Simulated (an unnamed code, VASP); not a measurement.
## Co (dimer Co chain): VASP beside the unnamed code

Wanted: the spread between two codes on one cell, functional and k mesh. The structure shown is the start of the unnamed-code relaxation below; VASP solves that cell, so the two are compared at the walk's first step.

Main program and level: unnamed code; plane waves, with VASP 6.6.1 beside it; RPBE, LDA and PBE.

## Step 1: Starting point

The cell holds 2 atoms: 2 Co. Cell: a = 7.500 Å, b = 7.500 Å, c = 4.788 Å, α = 90.0°, β = 90.0°, γ = 90.0°. Vacuum lies along a and b. The structure's axis is c.

## Step 2: unnamed code: relaxation, RPBE

The unnamed code runs on its default PAW (the set named soft_2) files.

The two programs are compared at the cell with which this relaxation starts, whose forces are those of its first step.

Input file input.yaml:

```yaml
crystal:
  lattice:
    - [7.5, 0.0, 0.0]
    - [0.0, 7.5, 0.0]
    - [0.0, 0.0, 4.788]
  atoms:
    - { symbol: Co, position: [0.5, 0.5, 0.0], spin: 2.0 }
    - { symbol: Co, position: [0.5, 0.5, 0.45], spin: 2.0 }
magnetization:
  spin_polarized: true
kpoints:
  mp_grid: { grid: [1, 1, 17] }
scf:
  occupations: { method: fermi_dirac, width: 0.05 }
hamiltonian:
  xc: rpbe
relax:
  cell: { fix: [a, b, alpha, beta, gamma] }
  max_steps: 60
```

On the command line:

```sh
$ dft run input.yaml --threads 4 --pin off --max-ram 8192MiB --backend cpu --events-out ev --progress --plain --runs-dir out
```

Numbers of over 12 decimals in the logs are rounded to 6 here.

The log of the run:

```text
Engine: dft, aarch64-unknown-linux-gnu
Pseudopotentials: kind: paw
Pseudopotential: Co, paw, valence charge 17, recommended cutoff 420 eV (normal), Co.paw
Functional definition: RPBE
  parameter kappa = 0.804
  parameter beta = 0.066725
  exchange = rpbe_x(kappa = kappa, mu = beta*pi^2/3)
  correlation = pbe_c(beta = beta)
Crystal: 2 atoms, lattice volume = 269.325 Å³
Basis set: ecut = 420 eV, 5249 PW (Γ), exchange–correlation on 108×108×72 points (8 copies of the dense FFT grid, shifted against one another)
Bands: 23, of which v1, the nominal top of the filled ones, is band 17 counted from 1 (16 counted from 0)
Symmetry: 16 space group operations
Space group: P4/mmm (ITA 123), of the structure as read, at distance tolerance 6.5e-5 Å
Magnetic group: BNS 123.339 (UNI 999), of the structure as read, at distance tolerance 6.5e-5 Å
k-points: 9 of 17
Non-local potential: Co, projectors of the file, l = 0: 3, l = 1: 2, l = 2: 3, l = 3: 1
PAW form: soft (Blöchl's): semilocal exchange-correlation on the pseudo side does not see the compensation charge
PAW frozen core: Co, regenerated for the run's functional, and the local potential with it (the file was generated under x = pbe(κ = 0.804, μ = 0.219515), c = pbe(β = 0.066725))
PAW one-centre angular grid: Co, 590 points (default); XC on 64 Gauss nodes
Initial density: superposition of atomic densities (neutral atoms: chi_scale 0, normalization atom)
Starting moments: Σ|m| = 4 μB on 2 of 2 sites
Initial wavefunctions: pseudopotential atomic-orbital guess
Functional: x = rpbe, c = pbe(β = 0.066725)
SCF iter   1: F=—  HF=-10254.224612 eV  |F-HF|=—  |Δ(HF+E_count)|=         —  Δρ=3.62e-2 (↑3.62e-2 ↓8.00e-3)  dr2=3.58e0  dr2_m=8.97e-1  M=4.705 μB ∫|m|=4.747 μB  β_m=0.30  ethr=3.10e-3  ⟨swp⟩=6.7  Hψ=2025  notcnv=0
Mixer restart at iter 1: flushing history
preconditioner: auto → LDOS  [metal: Δε(μ)=0.026 eV  Ē_g=3.734 eV  σ=0.050 eV  W_gap=0.13  n_scr=38 (ndim 8)  ℏωp=9.6 eV  f_vac=0.694  D(μ)=6.42/eV (n_scr^D=38)]
spin=Collinear: LDOS preconditioning applied to the charge; magnetization (m = ρ↑ − ρ↓) channel mixes plain (no charge-response kernel on spin).
SCF iter   2: F=—  HF=-10255.045634 eV  |F-HF|=—  |Δ(HF+E_count)|=   8.21e-1  Δρ=1.96e-2 (↑1.96e-2 ↓1.03e-2)  dr2=7.82e-1  dr2_m=4.97e-1  M=4.731 μB ∫|m|=4.806 μB  β_m=0.49  ethr=3.10e-3  ⟨swp⟩=3.0  Hψ=874  notcnv=0
SCF iter   3: F=—  HF=-10256.052053 eV  |F-HF|=—  |Δ(HF+E_count)|=    1.01e0  Δρ=4.39e-3 (↑4.39e-3 ↓3.19e-3)  dr2=2.34e-2  dr2_m=3.14e-2  M=4.705 μB ∫|m|=4.833 μB  β_m=0.57  ethr=2.30e-3  ⟨swp⟩=3.0  Hψ=803  notcnv=0
SCF iter   4: F=—  HF=-10256.212396 eV  |F-HF|=—  |Δ(HF+E_count)|=         —  Δρ=1.69e-3 (↑1.30e-3 ↓1.69e-3)  dr2=1.17e-2  dr2_m=7.72e-4  M=4.686 μB ∫|m|=4.851 μB  β_m=0.57  ethr=6.89e-5  ⟨swp⟩=3.8  Hψ=929  notcnv=0
Mixer restart at iter 4: flushing history
SCF iter   5: F=—  HF=-10256.214890 eV  |F-HF|=—  |Δ(HF+E_count)|=   2.49e-3  Δρ=7.90e-4 (↑5.39e-4 ↓7.90e-4)  dr2=7.40e-4  dr2_m=8.45e-4  M=4.650 μB ∫|m|=4.827 μB  β_m=0.57  ethr=3.45e-5  ⟨swp⟩=2.2  Hψ=719  notcnv=0
SCF iter   6: F=—  HF=-10256.217971 eV  |F-HF|=—  |Δ(HF+E_count)|=   3.08e-3  Δρ=6.29e-4 (↑6.29e-4 ↓3.75e-4)  dr2=6.54e-4  dr2_m=4.08e-4  M=4.646 μB ∫|m|=4.832 μB  β_m=0.46  ethr=2.18e-6  ⟨swp⟩=2.0  Hψ=799  notcnv=0
SCF iter   7: F=—  HF=-10256.219139 eV  |F-HF|=—  |Δ(HF+E_count)|=   1.17e-3  Δρ=4.43e-4 (↑1.41e-4 ↓4.43e-4)  dr2=2.45e-4  dr2_m=1.58e-4  M=4.627 μB ∫|m|=4.825 μB  β_m=0.60  ethr=1.92e-6  ⟨swp⟩=2.0  Hψ=681  notcnv=0
SCF iter   8: F=—  HF=-10256.219431 eV  |F-HF|=—  |Δ(HF+E_count)|=   2.92e-4  Δρ=1.38e-4 (↑1.12e-4 ↓1.38e-4)  dr2=1.05e-4  dr2_m=3.97e-6  M=4.622 μB ∫|m|=4.827 μB  β_m=0.49  ethr=7.21e-7  ⟨swp⟩=2.0  Hψ=681  notcnv=0
SCF iter   9: F=—  HF=-10256.219416 eV  |F-HF|=—  |Δ(HF+E_count)|=   1.49e-5  Δρ=7.62e-5 (↑5.50e-5 ↓7.62e-5)  dr2=1.64e-5  dr2_m=3.53e-6  M=4.623 μB ∫|m|=4.829 μB  β_m=0.69  ethr=3.10e-7  ⟨swp⟩=2.1  Hψ=605  notcnv=0
SCF iter  10: F=—  HF=-10256.219417 eV  |F-HF|=—  |Δ(HF+E_count)|=   1.01e-6  Δρ=6.85e-5 (↑6.13e-6 ↓6.85e-5)  dr2=1.85e-6  dr2_m=3.08e-6  M=4.626 μB ∫|m|=4.832 μB  β_m=0.84  ethr=4.81e-8  ⟨swp⟩=2.0  Hψ=676  notcnv=0
SCF iter  11: F=—  HF=-10256.219426 eV  |F-HF|=—  |Δ(HF+E_count)|=   8.54e-6  Δρ=8.05e-5 (↑1.62e-5 ↓8.05e-5)  dr2=3.59e-6  dr2_m=4.16e-6  M=4.626 μB ∫|m|=4.832 μB  β_m=0.84  ethr=5.44e-9  ⟨swp⟩=2.1  Hψ=720  notcnv=0
SCF iter  12: F=—  HF=-10256.219397 eV  |F-HF|=—  |Δ(HF+E_count)|=   2.85e-5  Δρ=2.89e-5 (↑1.43e-5 ↓2.89e-5)  dr2=3.43e-7  dr2_m=8.49e-7  M=4.626 μB ∫|m|=4.833 μB  β_m=0.92  ethr=5.44e-9  ⟨swp⟩=2.5  Hψ=840  notcnv=0
SCF iter  13: F=-10256.219414 eV  HF=-10256.219411 eV  |F-HF|=3.40e-6  |Δ(HF+E_count)|=   1.37e-5  Δρ=5.81e-5 (↑5.22e-6 ↓5.81e-5)  dr2=1.44e-6  dr2_m=2.18e-6  M=4.626 μB ∫|m|=4.833 μB  β_m=0.96  ethr=1.01e-9  ⟨swp⟩=3.0  Hψ=893  notcnv=0  recentre
[...]
SCF 4 converged in 8 iterations: F = -10256.569783 eV  dr2 = 2.25e-9
relax step   4: F+E_penalty+E_count = -10256.56978343 eV  Δ(F+E_penalty+E_count) = +1.147e-3 eV  max|allowed force component| = 2.183e-3 eV/Å  Δτ_max = 0.0010 Å  P = +0.025 GPa  Ω = 251.847 Å³  energy of the carried Pulay correction = +1.896e-3 eV  fix = [a, b, alpha, beta, gamma]  (8 SCF iters, dr2 threshold 1.59e-7 eV, rejected (line search))
[...]
relax step   5: F+E_penalty+E_count = -10256.57225469 eV  Δ(F+E_penalty+E_count) = -1.324e-3 eV  max|allowed force component| = 4.908e-4 eV/Å  Δτ_max = 0.0012 Å  P = -0.115 GPa  Ω = 254.092 Å³  energy of the carried Pulay correction = +1.645e-3 eV  fix = [a, b, alpha, beta, gamma]  reactions: a -0.166, b -0.166 GPa  (11 SCF iters, accepted)
[...]
relax step   6: F+E_penalty+E_count = -10256.57048151 eV  Δ(F+E_penalty+E_count) = +1.773e-3 eV  max|allowed force component| = 4.894e-4 eV/Å  Δτ_max = 0.0000 Å  P = -0.113 GPa  Ω = 254.092 Å³  fix = [a, b, alpha, beta, gamma]  reactions: a -0.164, b -0.164 GPa  stress off target by 1.09e-2 GPa on what of the cell is left free  SCF on the basis re-selected at this cell (its energy is not comparable with the rows above)  (8 SCF iters)
basis re-selected at this cell: Δ(F+E_penalty+E_count) = +1.773e-3 eV, ΔP = +0.002 GPa vs the last step (what re-selecting the basis moved, of the pressure what is left beyond the Pulay correction that the steps carried, after the strain that the cell walked since its last selection, with what the two solves' SCF thresholds leave and, on support functions, any second-order correction that the steps lacked; it is no measure of the basis error at this ecutwfc). The dense FFT grid was sized anew with the basis: this SCF ran on 54×54×32 points, the steps before it on 54×54×36, so part of this shift can come from that change (see relax.cell in the input reference). [rest of the remark cut]
SCF converged after 8 iterations
Magnetization: 4.4820 μB (19.2410 up, 14.7590 down)
Absolute magnetization: 4.5570 μB (∫|ρ↑−ρ↓|, with the PAW one-centre terms)
Spin contamination: 0.0280 ħ² per cell (⟨S²⟩ above its minimum at these occupations)
Per-site moments (μB) at R_I (Å): [(2.081726, 0.931593), (2.081726, 0.931593)]
Free energy (F): -10256.570482 eV
Harris-Foulkes:  -10256.570482 eV  (|F-HF|=6.51e-10)
Internal energy: -10256.553531 eV  (E = F + TS)
E sigma→0 (E₀):  -10256.562006 eV
Entropy (-TS):   -0.016951 eV (-8.475 meV/atom)
Fermi energy:    -2.233066 eV
--- Per-component energies (eV) ---
  E_band       = -1185.231610
  E_kinetic    = 899.863260
  E_local      = -14159.493694  (includes V_loc(G=0)·N_el)
  E_nonlocal   = 929.229367
  E_hartree    = 6274.260721
  E_xc         = -309.371444
  E_vxc        = -397.022164  (∫ρ·V_xc dr)
  E_paw        = -3057.006837  (= ΣΔE_a)
  E_vpaw       = -1006.329957  (= ΣTr[D̂ρ^β])
  E_aug_tail   = 0.000196  (compensation charges beyond the density's cutoff)
  E_ewald      = -833.942461
  E_core_change = -0.092639  (= ΣΔE_core)
  E_smearing   = -0.016951  (= −TS)
  E_closure    = -0.000000  (closes the sum)
  Σ components = -10256.570482   (vs F -10256.570482, Δ=0.00e0)
--- Forces (eV/Å), atoms counted from 1 ---
  atom   1  Co    -0.00000000    -0.00000000     0.00048940
  atom   2  Co    -0.00000000    -0.00000000    -0.00048940
  max |Σ_I F_I| component: 1.08e-19 eV/Å
--- Stress (GPa, compression-positive) ---
       -0.164447       0.000000       0.000000
        0.000000      -0.164447       0.000000
        0.000000       0.000000      -0.010888
  P = ⅓ Tr σ = -0.1133 GPa (-1.133 kbar)
--- Relaxed structure (5 steps of the walk, 4 accepted, 1 SCFs on fresh bases) ---
  F+E_penalty+E_count = -10256.57048151 eV   max|allowed force component| = 4.894e-4 eV/Å   (the final SCF, on the basis selected at the relaxed cell)
  cell:  # Å, volume = 254.0923 Å³
    - [7.5, 0.0, 0.0]
    - [0.0, 7.5, 0.0]
    - [0.0, 0.0, 4.517196]
  atoms:
    - { symbol: Co, position: [0.5, 0.5, -0.025021] }
    - { symbol: Co, position: [0.5, 0.5, 0.475021] }
```

Wall time 16 s (4 threads of Arm Neoverse V2, shared host).

## Step 3: VASP: single point, RPBE, start cell

The same cell, functional, mesh and smearing now go to VASP, with its own data sets.

Lines of VASP's logs that name or quote its potential files are left out.

Input file INCAR:

```
SYSTEM = Co
PREC = Accurate
ENCUT = 520
EDIFF = 1E-06
NELM = 200
ISMEAR = -1
SIGMA = 0.05
LREAL = .FALSE.
ALGO = Normal
GGA = RP
NBANDS = 19
ISPIN = 2
MAGMOM = 2.08 2.08
LASPH = .TRUE.
LMAXMIX = 4
LORBIT = 11
LWAVE = .FALSE.
LCHARG = .FALSE.
ISIF = 2
GGA_COMPAT = .FALSE.
KPAR = 2
```

Input file POSCAR:

```
Co
1.0
    7.5000000000      0.0000000000      0.0000000000
    0.0000000000      7.5000000000      0.0000000000
    0.0000000000      0.0000000000      4.7880000000
Co
2
Direct
    0.5000000000      0.5000000000      0.0000000000
    0.5000000000      0.5000000000      0.4500000000
```

Input file KPOINTS:

```
Automatic mesh
0
Gamma
1 1 17
0 0 0
```

The projector-augmented-wave data sets are Co (PBE family, release 64).

On the command line:

```sh
$ mpirun -np 2 vasp_std
```

The log of the run:

```text
[banner, memory and clock lines left out]
running    2 mpi-ranks, on    1 nodes
 distrk:  each k-point on    1 cores,    2 groups
 distr:  one band on    1 cores,    1 groups

 POSCAR found type information on POSCAR Co
 POSCAR found :  1 types and       2 ions
|                                                                             |
|               ----> ADVICE to this user running VASP <----                  |
|                                                                             |
|     You enforced a specific xc type in the INCAR file but a different       |
|     [... a line on the potential file left out ...]
|     I HOPE YOU KNOW WHAT YOU ARE DOING!                                     |
|                                                                             |

 LDA part: xc-table for (Slater+PW92), standard interpolation
 POSCAR, INCAR and KPOINTS ok, starting setup
 FFT: planning ... GRIDC
 FFT: planning ... GRID_SOFT
 FFT: planning ... GRID
 WAVECAR not read
 entering main loop
       N       E                     dE             d eps       ncg     rms          rms(c)
DAV:   1     0.810941212103E+02    0.81094E+02   -0.54076E+03   684   0.661E+02
DAV:   2    -0.439743741907E+01   -0.85492E+02   -0.73098E+02   699   0.154E+02
DAV:   3    -0.753398616882E+01   -0.31365E+01   -0.30672E+01   776   0.355E+01
DAV:   4    -0.757077628738E+01   -0.36790E-01   -0.36741E-01   770   0.525E+00
DAV:   5    -0.757197005347E+01   -0.11938E-02   -0.11937E-02   897   0.628E-01    0.913E+00
DAV:   6    -0.734364605242E+01    0.22832E+00   -0.10266E+01   747   0.367E+01    0.829E+00
DAV:   7    -0.718287847261E+01    0.16077E+00   -0.20561E+00   692   0.165E+01    0.257E+00
DAV:   8    -0.721355941312E+01   -0.30681E-01   -0.46760E-02   692   0.118E+00    0.134E+00
DAV:   9    -0.723378478354E+01   -0.20225E-01   -0.35026E-02   696   0.155E+00    0.491E-01
DAV:  10    -0.723450108130E+01   -0.71630E-03   -0.78004E-03   690   0.600E-01    0.220E-01
DAV:  11    -0.723452793065E+01   -0.26849E-04   -0.24041E-03   690   0.287E-01    0.107E-01
DAV:  12    -0.723434234076E+01    0.18559E-03   -0.95883E-04   702   0.223E-01    0.693E-02
DAV:  13    -0.723444226035E+01   -0.99920E-04   -0.53060E-04   690   0.147E-01    0.506E-02
DAV:  14    -0.723441847451E+01    0.23786E-04   -0.91079E-05   702   0.624E-02    0.523E-02
[...]
DAV:  20    -0.723430128252E+01   -0.21222E-02   -0.17481E-03   684   0.274E-01    0.233E-02
DAV:  21    -0.723436160178E+01   -0.60319E-04   -0.43075E-04   684   0.169E-01    0.962E-03
DAV:  22    -0.723428381983E+01    0.77782E-04   -0.86529E-05   690   0.696E-02    0.588E-03
DAV:  23    -0.723422805193E+01    0.55768E-04   -0.11798E-04   690   0.852E-02    0.172E-03
DAV:  24    -0.723420439129E+01    0.23661E-04   -0.10512E-04   684   0.857E-02    0.125E-03
DAV:  25    -0.723420190257E+01    0.24887E-05   -0.42073E-05   684   0.537E-02    0.821E-04
DAV:  26    -0.723419796436E+01    0.39382E-05   -0.16922E-05   690   0.309E-02    0.439E-04
DAV:  27    -0.723419778615E+01    0.17820E-06   -0.10718E-06   678   0.785E-03
   1 F= -.72341978E+01 E0= -.72054500E+01  d E =-.574955E-01  mag=     4.5604
```

Parts of OUTCAR (step 3):

```text
ion  position               nearest neighbor table
   1  0.500  0.500  0.000-   2 2.15   2 2.63
   2  0.500  0.500  0.450-   1 2.15   1 2.63

  LATTYP: Found a simple tetragonal cell.
 ALAT       =     7.5000000000
 C/A-ratio  =     0.6384000000

 Subroutine GETGRP returns: Found 16 space group operations
 (whereof  8 operations were pure point group operations)

The static configuration has the point symmetry C_4v.
 The point group associated with its full space group is D_4h.

 Found      9 irreducible k-points:

   k-points           NKPTS =      9   k-points in BZ     NKDIM =      9   number of bands    NBANDS=     19

   dimension x,y,z NGX =    56 NGY =   56 NGZ =   36
   dimension x,y,z NGXF=   112 NGYF=  112 NGZF=   72

   ENCUT  =  520.0 eV  38.22 Ry    6.18 a.u.  13.95 13.95  8.90*2*pi/ulx,y,z

   NELECT =      18.0000    total number of electrons

 k-points in reciprocal lattice and weights: Automatic mesh
   0.00000000  0.00000000  0.00000000       0.059
   0.00000000  0.00000000  0.05882353       0.118
   0.00000000  0.00000000  0.11764706       0.118
   0.00000000  0.00000000  0.17647059       0.118
   0.00000000  0.00000000  0.23529412       0.118
   0.00000000  0.00000000  0.29411765       0.118
   0.00000000  0.00000000  0.35294118       0.118
   0.00000000  0.00000000  0.41176471       0.118
   0.00000000  0.00000000  0.47058824       0.118

 average (electrostatic) potential at core
       1 -91.8249       2 -91.8249

 E-fermi :  -3.0471

 spin component 1
 k-point     1 :       0.0000    0.0000    0.0000
  band No.  band energies     occupation
    ...
      7      -5.0878      1.00000
      8      -5.0844      1.00000
      9      -4.5431      1.00000
     10      -4.5431      1.00000
     11      -4.5223      1.00000
     12      -0.9005      0.00000
     13      -0.9005      0.00000
     14       0.1507      0.00000
     15       0.6210      0.00000
     16       1.8700      0.00000
    ...

 k-point     2 :       0.0000    0.0000    0.0588
  band No.  band energies     occupation
    ...
      7      -5.0904      1.00000
      8      -5.0871      1.00000
      9      -4.5623      1.00000
     10      -4.5623      1.00000
     11      -4.5347      1.00000
     12      -0.8670      0.00000
     13      -0.8670      0.00000
     14      -0.0992      0.00000
     15       0.6428      0.00000
     16       1.8921      0.00000
    ...

 k-point     3 :       0.0000    0.0000    0.1176
  band No.  band energies     occupation
    ...
      7      -5.0982      1.00000
      8      -5.0948      1.00000
      9      -4.6176      1.00000
     10      -4.6176      1.00000
     11      -4.5711      1.00000
     12      -0.7684      0.00000
     13      -0.7684      0.00000
     14      -0.6451      0.00000
     15       0.7081      0.00000
     16       1.9581      0.00000
    ...

 k-point     4 :       0.0000    0.0000    0.1765
  band No.  band energies     occupation
    ...
      7      -5.1106      1.00000
      8      -5.1071      1.00000
      9      -4.7025      1.00000
     10      -4.7025      1.00000
     11      -4.6284      1.00000
     12      -1.2709      0.00000
     13      -0.6094      0.00000
     14      -0.6094      0.00000
     15       0.8171      0.00000
     16       2.0683      0.00000
    ...

 k-point     5 :       0.0000    0.0000    0.2353
  band No.  band energies     occupation
    ...
      7      -5.1233      1.00000
      8      -5.0477      1.00000
      9      -4.8082      1.00000
     10      -4.8082      1.00000
     11      -4.6963      1.00000
     12      -1.8951      0.00000
     13      -0.3959      0.00000
     14      -0.3959      0.00000
     15       0.9699      0.00000
     16       2.2227      0.00000
    ...

 k-point     6 :       0.0000    0.0000    0.2941
  band No.  band energies     occupation
    ...
      7      -5.1418      1.00000
      8      -5.0023      1.00000
      9      -4.9240      1.00000
     10      -4.9240      1.00000
     11      -4.7315      1.00000
     12      -2.4853      0.00001
     13      -0.1342      0.00000
     14      -0.1342      0.00000
     15       1.1665      0.00000
     16       2.4214      0.00000
    ...

  Total       -0.2612998     -0.2612998     -3.5250806      0.0000000      0.0000000      0.0000000
  in kB       -1.5544366     -1.5544366    -20.9702189      0.0000000      0.0000000      0.0000000
  external PRESSURE =      -8.0263641 kB  Pullay stress =       0.0000000 kB

  energy-cutoff  :      520.00
  volume of cell :      269.33
      direct lattice vectors                 reciprocal lattice vectors
     7.500000000  0.000000000  0.000000000     0.133333333  0.000000000  0.000000000
     0.000000000  7.500000000  0.000000000     0.000000000  0.133333333  0.000000000
     0.000000000  0.000000000  4.788000000     0.000000000  0.000000000  0.208855472

 POSITION                                       TOTAL-FORCE (eV/Angst)
 -----------------------------------------------------------------------------------
      3.75000      3.75000      0.00000         0.000000      0.000000      0.523269
      3.75000      3.75000      2.15460         0.000000      0.000000     -0.523269
 -----------------------------------------------------------------------------------
    total drift:                                0.000000      0.000000     -0.000026

  FREE ENERGIE OF THE ION-ELECTRON SYSTEM (eV)
  ---------------------------------------------------
  free  energy   TOTEN  =        -7.2341977862 eV

  energy  without entropy=       -7.1767022399  energy(sigma->0) =       -7.20545001

 total charge
# of ion       s       p       d       tot
------------------------------------------
    1        0.500   0.114   7.197   7.811
    2        0.500   0.114   7.197   7.811
--------------------------------------------------
tot          0.999   0.228  14.395  15.622

 magnetization (x)
# of ion       s       p       d       tot
------------------------------------------
    1        0.046   0.002   2.155   2.204
    2        0.046   0.002   2.155   2.204
--------------------------------------------------
tot          0.093   0.004   4.310   4.407

[... 6 further parts left out ...]
```

The magnetic state follows from one typed start and may not be the lowest.

## Step 4: Differences

Known differences besides the potentials themselves: VASP starts from the moments at which the unnamed code ended; the data sets hold 34 valence electrons in the unnamed code (on its default PAW (the set named soft_2) files) and 18 in VASP; the cutoff is 420 eV in the unnamed code and 520 eV in VASP; the unnamed code makes its cores anew for this functional, VASP keeps those of its PBE data sets. Total energies have different zeros and are not compared.

Forces (eV/Å; atoms numbered as in POSCAR):

| atom | unnamed code x, y, z | VASP x, y, z |
| --- | --- | --- |
| Co1 | 0.000, 0.000, -0.456 | 0.000, 0.000, 0.523 |
| Co2 | 0.000, 0.000, 0.456 | 0.000, 0.000, -0.523 |

The forces differ by 565 meV/Å r.m.s., which is 187.1 % of the r.m.s. force of 0.302 eV/Å (both taken over all components). Moments aren't recorded for both runs of this pair, so they may hold unlike magnetic states.

[end of part 1 of 2]

[Lines on the potential files, build, host, timing and source positions are cut from VASP's logs without a mark.]

[Logs are printed without paths, hosts, clocks, repeated set-up lines and the standing remarks that a program may print on its own settings, such as how far it seeks lower states.]

[Hosts, paths, dates, database ids (printed as entryN), source tags and the programs' standing remarks are cut or masked in the printed files.]

[VASP runs that did not converge can be left out without a line of their own.]
